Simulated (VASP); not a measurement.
```
CELL_PARAMETERS angstrom
      4.50601     0.00000     0.00000
      0.00000     4.50601     0.00000
      0.00000     0.00000     3.17801
ATOMIC_POSITIONS crystal
  Ir 0.00000 0.00000 0.00000
  Ir 0.50000 0.50000 0.50000
  O  0.30863 0.30863 0.00000
  O  0.80863 0.19137 0.50000
  O  0.19137 0.80863 0.50000
  O  0.69137 0.69137 0.00000
```

All values below come from r2SCAN meta-GGA, VASP's PBE PAW potentials (set 64) (plane waves; VASP). Numerical set-up: 520 eV cut-off, 8×8×11 Γ-centred mesh, tetrahedra with Blöchl corrections, potentials Ir O.

Question: Give the energies of bands 11 to 24 at the high-symmetry points, in eV from the Fermi level.

Answer: 
```tsv
band	Γ	X	M	Z	R	A
11	-4.92	-6.27	-5.26	-5.70	-5.53	-5.67
12	-4.92	-6.27	-5.26	-5.70	-5.53	-5.67
13	-3.58	-5.28	-4.36	-5.60	-5.12	-4.42
14	-2.93	-5.28	-4.36	-5.60	-5.12	-4.42
15	-2.93	-3.19	-3.57	-4.04	-3.41	-3.26
16	-2.65	-3.19	-3.57	-4.04	-3.41	-3.26
17	-2.46	-1.67	-2.53	-2.03	-2.77	-1.96
18	-2.46	-1.67	-2.53	-2.03	-2.77	-1.96
19	-2.38	-1.31	-2.41	-0.69	-1.93	-1.21
20	-2.37	-1.31	-2.41	-0.69	-1.93	-1.21
21	-2.21	-0.29	0.21	0.26	0.55	-0.49
22	0.99	-0.29	0.21	0.26	0.55	-0.49
23	1.25	3.92	2.79	2.56	1.38	2.52
24	4.50	3.93	2.79	2.56	1.38	2.52
```

It has no gap at this level: it comes out as a metal or semimetal.

The compound is IrO2 in the rutile structure. It was relaxed first.
